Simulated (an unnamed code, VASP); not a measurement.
**Ta (Ta wire along [100], 5 atoms a period): VASP beside the unnamed code**

One calculation is typed for both programs; each brings its own data sets. How far apart do they land? Of the first pair: The structure shown is the start of the unnamed-code relaxation below; VASP solves that cell, so the two are compared at the walk's first step.

Method: plane waves, with VASP 6.6.1 beside it; PBE, in the unnamed code.

## (1) Set-up

The cell holds 5 atoms: 5 Ta. Its edges and angles: a = 10.120 Å, b = 10.120 Å, c = 3.320 Å, α = 90.0°, β = 90.0°, γ = 90.0°. Vacuum lies along a and b. The structure's axis is c.

## (2) the unnamed code: relaxation, PBE

The unnamed code runs on its PAW soft_1 files.

The two programs are compared at the cell with which this relaxation starts, whose forces are those of its first step.

Input file input.yaml:

```yaml
crystal:
  lattice:
    - [10.12, 0.0, 0.0]
    - [0.0, 10.12, 0.0]
    - [0.0, 0.0, 3.32]
  atoms:
    - { symbol: Ta, position: [0.5, 0.5, 0.0] }
    - { symbol: Ta, position: [0.335968379, 0.335968379, 0.5] }
    - { symbol: Ta, position: [0.335968379, 0.664031621, 0.5] }
    - { symbol: Ta, position: [0.664031621, 0.335968379, 0.5] }
    - { symbol: Ta, position: [0.664031621, 0.664031621, 0.5] }
kpoints:
  mp_grid: { grid: [1, 1, 25] }
scf:
  occupations: { method: fermi_dirac, width: 0.05 }
hamiltonian:
  xc: pbe
  pseudopotentials: { kind: paw, paw: { folder: soft_1 } }
relax:
  cell: { fix: [a, b, alpha, beta, gamma] }
  max_steps: 45
  f_tol: 0.03
```

Started as:

```bash
> dft run input.yaml --threads 4 --pin off --max-ram 16384MiB --backend cpu --events-out ev --progress --plain --runs-dir out
```

Numbers of over 12 decimals in the logs are rounded to 6 here.

Output:

```text
Engine: dft, aarch64-unknown-linux-gnu
Pseudopotentials: kind: paw
Pseudopotential: Ta, paw, valence charge 13, recommended cutoff 420 eV (normal), soft_1/Ta.paw
Functional definition: PBE
  parameter kappa = 0.804
  parameter beta = 0.066725
  exchange = pbe_x(kappa = kappa, mu = beta*pi^2/3)
  correlation = pbe_c(beta = beta)
Crystal: 5 atoms, lattice volume = 340.016 Å³
Basis set: ecut = 420 eV, 6687 PW (Γ), exchange–correlation on 144×144×48 points (8 copies of the dense FFT grid, shifted against one another)
Bands: 39, of which v1, the nominal top of the filled ones, is band 33 counted from 1 (32 counted from 0)
Symmetry: 16 space group operations
Space group: P4/mmm (ITA 123), of the structure as read, at distance tolerance 7.0e-5 Å
k-points: 13 of 25
Non-local potential: Ta, projectors of the file, l = 0: 3, l = 1: 2, l = 2: 2, l = 3: 1
PAW form: soft (Blöchl's): semilocal exchange-correlation on the pseudo side does not see the compensation charge
PAW one-centre angular grid: Ta, 590 points (default); XC on 64 Gauss nodes
Initial density: superposition of atomic densities (neutral atoms: chi_scale 0, normalization atom)
Initial wavefunctions: pseudopotential atomic-orbital guess
Functional: x = pbe(κ = 0.804, μ = 0.219515), c = pbe(β = 0.066725)
SCF iter   1: F=—  HF=-49657.469545 eV  |F-HF|=—  |Δ(HF+E_count)|=         —  Δρ=4.43e-2  dr2=4.38e1  ethr=3.10e-3  ⟨swp⟩=8.9  Hψ=2116  notcnv=0
preconditioner: auto → LDOS  [metal: Δε(μ)=0.036 eV  Ē_g=3.211 eV  σ=0.050 eV  W_gap=0.18  n_scr=46 (ndim 8)  ℏωp=10.1 eV  f_vac=0.438  D(μ)=13.63/eV (n_scr^D=118)  β→1.0]
SCF iter   2: F=—  HF=-49651.121783 eV  |F-HF|=—  |Δ(HF+E_count)|=    6.35e0  Δρ=2.42e-2  dr2=3.60e0  ethr=3.10e-3  ⟨swp⟩=4.3  Hψ=1404  notcnv=0
SCF iter   3: F=—  HF=-49651.306938 eV  |F-HF|=—  |Δ(HF+E_count)|=   1.85e-1  Δρ=7.79e-3  dr2=1.05e0  ethr=3.10e-3  ⟨swp⟩=3.5  Hψ=1128  notcnv=0
SCF iter   4: F=—  HF=-49651.186409 eV  |F-HF|=—  |Δ(HF+E_count)|=   1.21e-1  Δρ=3.13e-3  dr2=1.74e-1  ethr=1.61e-3  ⟨swp⟩=2.2  Hψ=749  notcnv=0
SCF iter   5: F=—  HF=-49651.175217 eV  |F-HF|=—  |Δ(HF+E_count)|=   1.12e-2  Δρ=1.24e-3  dr2=1.19e-2  ethr=2.68e-4  ⟨swp⟩=2.8  Hψ=769  notcnv=0
SCF iter   6: F=—  HF=-49651.176518 eV  |F-HF|=—  |Δ(HF+E_count)|=   1.30e-3  Δρ=4.34e-4  dr2=7.78e-4  ethr=1.83e-5  ⟨swp⟩=2.1  Hψ=710  notcnv=0
SCF iter   7: F=—  HF=-49651.176910 eV  |F-HF|=—  |Δ(HF+E_count)|=   3.93e-4  Δρ=1.74e-4  dr2=1.90e-4  ethr=1.20e-6  ⟨swp⟩=2.4  Hψ=671  notcnv=0
SCF iter   8: F=—  HF=-49651.176990 eV  |F-HF|=—  |Δ(HF+E_count)|=   7.92e-5  Δρ=5.07e-5  dr2=1.75e-5  ethr=2.92e-7  ⟨swp⟩=2.1  Hψ=637  notcnv=0
SCF iter   9: F=—  HF=-49651.177194 eV  |F-HF|=—  |Δ(HF+E_count)|=   2.04e-4  Δρ=1.39e-5  dr2=1.00e-6  ethr=2.69e-8  ⟨swp⟩=2.8  Hψ=722  notcnv=0
SCF iter  10: F=-49651.177195 eV  HF=-49651.177195 eV  |F-HF|=9.20e-8  |Δ(HF+E_count)|=   1.06e-6  Δρ=4.45e-6  dr2=9.69e-8  ethr=1.54e-10  ⟨swp⟩=5.1  Hψ=2260  notcnv=0
SCF 1 converged in 10 iterations: F = -49651.177195 eV  dr2 = 9.69e-8
  greatest PAW one-centre occupation: 0.999 electrons in one spin orbital (limit 2), on the Ta atom at site 0 (counted from 0), in its partial waves of l = 0
relax step   1: F+E_penalty+E_count = -49651.17719481 eV  Δ(F+E_penalty+E_count) = +0.000e0 eV  max|allowed force component| = 2.354e0 eV/Å  Δτ_max = 0.0000 Å  P = -8.115 GPa  Ω = 340.016 Å³  fix = [a, b, alpha, beta, gamma]  reactions: a -7.559, b -7.559 GPa  (10 SCF iters, dr2 threshold 1.00e-7 eV, accepted)
[...]
relax step   3: F+E_penalty+E_count = -49653.61382178 eV  Δ(F+E_penalty+E_count) = -1.281e-1 eV  max|allowed force component| = 1.009e0 eV/Å  Δτ_max = 0.1503 Å  P = +2.526 GPa  Ω = 325.485 Å³  energy of the carried Pulay correction = +7.341e-4 eV  fix = [a, b, alpha, beta, gamma]  reactions: a +2.652, b +2.652 GPa  (9 SCF iters, dr2 threshold 5.00e-7 eV, accepted)
[...]
relax step   4: F+E_penalty+E_count = -49653.81454830 eV  Δ(F+E_penalty+E_count) = -2.007e-1 eV  max|allowed force component| = 1.272e-1 eV/Å  Δτ_max = 0.0951 Å  P = -0.498 GPa  Ω = 321.638 Å³  energy of the carried Pulay correction = +9.338e-4 eV  fix = [a, b, alpha, beta, gamma]  reactions: a -0.537, b -0.537 GPa  (8 SCF iters, dr2 threshold 5.00e-7 eV, accepted)
[...]
relax step   5: F+E_penalty+E_count = -49653.81847571 eV  Δ(F+E_penalty+E_count) = -3.927e-3 eV  max|allowed force component| = 1.673e-2 eV/Å  Δτ_max = 0.0078 Å  P = -0.154 GPa  Ω = 321.141 Å³  energy of the carried Pulay correction = +9.598e-4 eV  fix = [a, b, alpha, beta, gamma]  reactions: a -0.209, b -0.209 GPa  (6 SCF iters, dr2 threshold 5.00e-7 eV, accepted)
[...]
relax step   6: F+E_penalty+E_count = -49653.81749180 eV  Δ(F+E_penalty+E_count) = +9.839e-4 eV  max|allowed force component| = 1.644e-2 eV/Å  Δτ_max = 0.0000 Å  P = -0.152 GPa  Ω = 321.141 Å³  fix = [a, b, alpha, beta, gamma]  reactions: a -0.206, b -0.206 GPa  stress off target by 4.46e-2 GPa on what of the cell is left free  SCF on the basis re-selected at this cell (its energy is not comparable with the rows above)  (7 SCF iters)
basis re-selected at this cell: Δ(F+E_penalty+E_count) = +9.839e-4 eV, ΔP = +0.001 GPa vs the last step (what re-selecting the basis moved, of the pressure what is left beyond the Pulay correction that the steps carried, after the strain that the cell walked since its last selection, with what the two solves' SCF thresholds leave and, on support functions, any second-order correction that the steps lacked; it is no m [...]
SCF converged after 7 iterations
Free energy (F): -49653.817492 eV
Harris-Foulkes:  -49653.817492 eV  (|F-HF|=2.91e-11)
Internal energy: -49653.721990 eV  (E = F + TS)
E sigma→0 (E₀):  -49653.769741 eV
Entropy (-TS):   -0.095502 eV (-19.100 meV/atom)
Fermi energy:    3.037827 eV
--- Per-component energies (eV) ---
  E_band       = -1560.805009
  E_kinetic    = 1965.501589
  E_local      = -16655.827582  (includes V_loc(G=0)·N_el)
  E_nonlocal   = -53.892989
  E_hartree    = 7426.291392
  E_xc         = -1597.027068
  E_vxc        = -1155.556456  (∫ρ·V_xc dr)
  E_paw        = -41522.308098  (= ΣΔE_a)
  E_vpaw       = -513.612876  (= ΣTr[D̂ρ^β])
  E_aug_tail   = 0.000463  (compensation charges beyond the density's cutoff)
  E_ewald      = 783.540302
  E_smearing   = -0.095502  (= −TS)
  E_closure    = -0.000000  (closes the sum)
  Σ components = -49653.817492   (vs F -49653.817492, Δ=0.00e0)
--- Forces (eV/Å), atoms counted from 1 ---
  atom   1  Ta     0.00000000    -0.00000000    -0.00000000
  atom   2  Ta     0.01643730     0.01643730     0.00000000
  atom   3  Ta     0.01643730    -0.01643730     0.00000000
  atom   4  Ta    -0.01643730     0.01643730    -0.00000000
  atom   5  Ta    -0.01643730    -0.01643730    -0.00000000
  max |Σ_I F_I| component: 6.94e-18 eV/Å
--- Stress (GPa, compression-positive) ---
       -0.206213       0.000000       0.000000
        0.000000      -0.206213       0.000000
        0.000000       0.000000      -0.044628
  P = ⅓ Tr σ = -0.1524 GPa (-1.524 kbar)
--- Relaxed structure (5 steps of the walk, 5 accepted, 1 SCFs on fresh bases) ---
  F+E_penalty+E_count = -49653.81749180 eV   max|allowed force component| = 1.644e-2 eV/Å   (the final SCF, on the basis selected at the relaxed cell)
  cell:  # Å, volume = 321.1413 Å³
    - [10.12, 0.0, 0.0]
    - [0.0, 10.12, 0.0]
    - [0.0, 0.0, 3.135705]
  atoms:
    - { symbol: Ta, position: [0.5, 0.5, 0.0] }
    - { symbol: Ta, position: [0.353852, 0.353852, 0.500000] }
    - { symbol: Ta, position: [0.353852, 0.646148, 0.500000] }
    - { symbol: Ta, position: [0.646148, 0.353852, 0.500000] }
    - { symbol: Ta, position: [0.646148, 0.646148, 0.500000] }
```

Run time: 17 s. Hardware: 4 threads of Arm Neoverse V1, shared host; peak memory 0.71 GiB.

In the SCF lines HF is the Harris–Foulkes energy and dr2 the Hartree energy of the density residual, in eV; the loop may stop once dr2 is under the threshold and the program's other checks hold. Hψ counts applications of the Hamiltonian.

## (3) VASP: single point, PBE, start cell, pair 1

The same cell, functional, mesh and smearing now go to VASP, with its own data sets.

Lines of VASP's logs that name or quote its potential files are left out.

Input file INCAR:

```
SYSTEM = Ta
PREC = Accurate
ENCUT = 400
EDIFF = 1E-06
NELM = 120
ISMEAR = -1
SIGMA = 0.05
LREAL = .FALSE.
ALGO = Normal
GGA = PE
NBANDS = 34
LASPH = .TRUE.
LORBIT = 11
LWAVE = .FALSE.
LCHARG = .FALSE.
ISIF = 2
GGA_COMPAT = .FALSE.
KPAR = 2
```

Input file POSCAR:

```
Ta
1.0
   10.1200000000      0.0000000000      0.0000000000
    0.0000000000     10.1200000000      0.0000000000
    0.0000000000      0.0000000000      3.3200000000
Ta
5
Direct
    0.5000000000      0.5000000000      0.0000000000
    0.3359683794      0.3359683794      0.5000000000
    0.3359683794      0.6640316206      0.5000000000
    0.6640316206      0.3359683794      0.5000000000
    0.6640316206      0.6640316206      0.5000000000
```

Input file KPOINTS:

```
Automatic mesh
0
Gamma
1 1 25
0 0 0
```

PAW data sets: Ta_pv (PBE family, release 64).

Started as:

```bash
> mpirun -np 2 vasp_std
```

Output:

```text
[banner, memory and clock lines left out]
running    2 mpi-ranks, on    1 nodes
 distrk:  each k-point on    1 cores,    2 groups
 distr:  one band on    1 cores,    1 groups

 POSCAR found type information on POSCAR Ta
 POSCAR found :  1 types and       5 ions
 LDA part: xc-table for (Slater+PW92), standard interpolation
 POSCAR, INCAR and KPOINTS ok, starting setup
 FFT: planning ... GRIDC
 FFT: planning ... GRID_SOFT
 FFT: planning ... GRID
 WAVECAR not read
 entering main loop
       N       E                     dE             d eps       ncg     rms          rms(c)
DAV:   1     0.321136757450E+03    0.32114E+03   -0.26383E+04  1204   0.108E+03
DAV:   2    -0.285717191205E+02   -0.34971E+03   -0.34270E+03  1072   0.293E+02
DAV:   3    -0.498604019737E+02   -0.21289E+02   -0.20655E+02  1216   0.560E+01
DAV:   4    -0.511070498028E+02   -0.12466E+01   -0.12073E+01  1312   0.102E+01
DAV:   5    -0.511772113267E+02   -0.70162E-01   -0.68760E-01  1368   0.181E+00    0.192E+01
DAV:   6    -0.459940127005E+02    0.51832E+01   -0.61238E+01  1090   0.324E+01    0.101E+01
DAV:   7    -0.444469568533E+02    0.15471E+01   -0.13241E+01  1112   0.122E+01    0.506E+00
DAV:   8    -0.440905581152E+02    0.35640E+00   -0.24092E+00  1070   0.624E+00    0.148E+00
DAV:   9    -0.441095913699E+02   -0.19033E-01   -0.40735E-01  1350   0.253E+00    0.669E-01
DAV:  10    -0.441073208275E+02    0.22705E-02   -0.98913E-02  1196   0.143E+00    0.262E-01
DAV:  11    -0.441074808280E+02   -0.16000E-03   -0.27334E-02  1224   0.739E-01    0.121E-01
DAV:  12    -0.441101789736E+02   -0.26981E-02   -0.53411E-03  1176   0.296E-01    0.572E-02
DAV:  13    -0.441113209451E+02   -0.11420E-02   -0.12767E-03  1128   0.170E-01    0.490E-02
DAV:  14    -0.441120041883E+02   -0.68324E-03   -0.65426E-04  1006   0.841E-02    0.160E-02
DAV:  15    -0.441121554048E+02   -0.15122E-03   -0.19616E-04  1232   0.559E-02    0.110E-02
DAV:  16    -0.441122045996E+02   -0.49195E-04   -0.31990E-05   992   0.231E-02    0.960E-03
DAV:  17    -0.441122227703E+02   -0.18171E-04   -0.23856E-05   904   0.198E-02    0.434E-03
DAV:  18    -0.441122260164E+02   -0.32461E-05   -0.52254E-06   880   0.873E-03    0.124E-03
DAV:  19    -0.441122261100E+02   -0.93641E-07   -0.69057E-07   736   0.381E-03
   1 F= -.44112226E+02 E0= -.44065528E+02  d E =-.933965E-01
```

[end of part 1 of 2]

[Lines on the potential files, build, host, timing and source positions are cut from VASP's logs without a mark.]

[Logs are printed without paths, hosts, clocks, repeated set-up lines and the standing remarks that a program may print on its own settings, such as how far it seeks lower states.]

[Hosts, paths, dates, database ids (printed as entryN), source tags and the programs' standing remarks are cut or masked in the printed files.]

[VASP runs that did not converge can be left out without a line of their own.]
